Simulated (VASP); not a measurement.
Level of theory: PBE GGA, VASP's PBE PAW potentials (set 64) (plane waves; VASP).

VASP ran on this input.

File KPOINTS:
```
Regular mesh
0
Gamma
11 11 3
```

**POSCAR**
```
InN
1
    3.6035910000     0.0000000000     0.0000000000
   -1.8017960000     3.1208010000     0.0000000000
    0.0000000000     0.0000000000    11.7972330000
In N
4 4
Direct
  0.0000000000   0.0000000000   0.0000000000
  0.0000000000   0.0000000000   0.5000000000
  0.6666670000   0.3333330000   0.7501800000
  0.3333330000   0.6666670000   0.2501800000
  0.0000000000   0.0000000000   0.8121600000
  0.0000000000   0.0000000000   0.3121600000
  0.6666670000   0.3333330000   0.5632900000
  0.3333330000   0.6666670000   0.0632900000
```

### INCAR
```
ALGO  =  Normal
EDIFF  =  1E-6
ENCUT  =  400
GGA  =  PE
ISIF  =  2
ISMEAR  =  1
LASPH  =  .TRUE.
LCHARG  =  .FALSE.
LMAXMIX  =  4
LREAL  =  .FALSE.
LWAVE  =  .FALSE.
NELM  =  100
PREC  =  Accurate
SIGMA  =  0.1
SYSTEM  =  InN
```

POTCAR, in this order: In_d N (PBE.64 set). Program: vasp_std.

At this cut-off the stress carries a Pulay error, which pulls relaxed volumes low. Unless said otherwise, spin-orbit coupling is left out, though it shifts the bands of the heavy elements here.

Problem. Predict the energy per atom (σ→0), pressure, largest force, band gap (on the k-mesh).

Solution. 
```json
{
 "energy per atom (σ→0)": "-5.345 eV/atom",
 "band gap (on the k-mesh)": "none (metal, semimetal or under 0.01 eV)",
 "pressure": "-5.48 GPa",
 "largest_force": "0.115 eV/Å"
}
```

File OSZICAR:
```
...
DAV:  10    -0.427546615321E+02    0.68086E-02   -0.27710E-02  3928   0.176E+00    0.342E-01
DAV:  11    -0.427567627564E+02   -0.21012E-02   -0.21444E-02  4596   0.906E-01    0.316E-01
DAV:  12    -0.427559893472E+02    0.77341E-03   -0.32644E-03  3880   0.553E-01    0.117E-01
DAV:  13    -0.427558597888E+02    0.12956E-03   -0.76419E-04  3961   0.136E-01    0.467E-02
DAV:  14    -0.427558610778E+02   -0.12890E-05   -0.63543E-05  3269   0.569E-02    0.219E-02
DAV:  15    -0.427558553834E+02    0.56944E-05   -0.14896E-05  2858   0.321E-02    0.146E-02
DAV:  16    -0.427558558643E+02   -0.48088E-06   -0.66673E-06  3174   0.130E-02
   1 F= -.42755856E+02 E0= -.42756012E+02  d E =0.468155E-03
```

The structure was generated: InN was put into an ordered model structure, which need not be its known phase. The cell was not relaxed at this level, and its volume differs by +4.6 % from the start's.
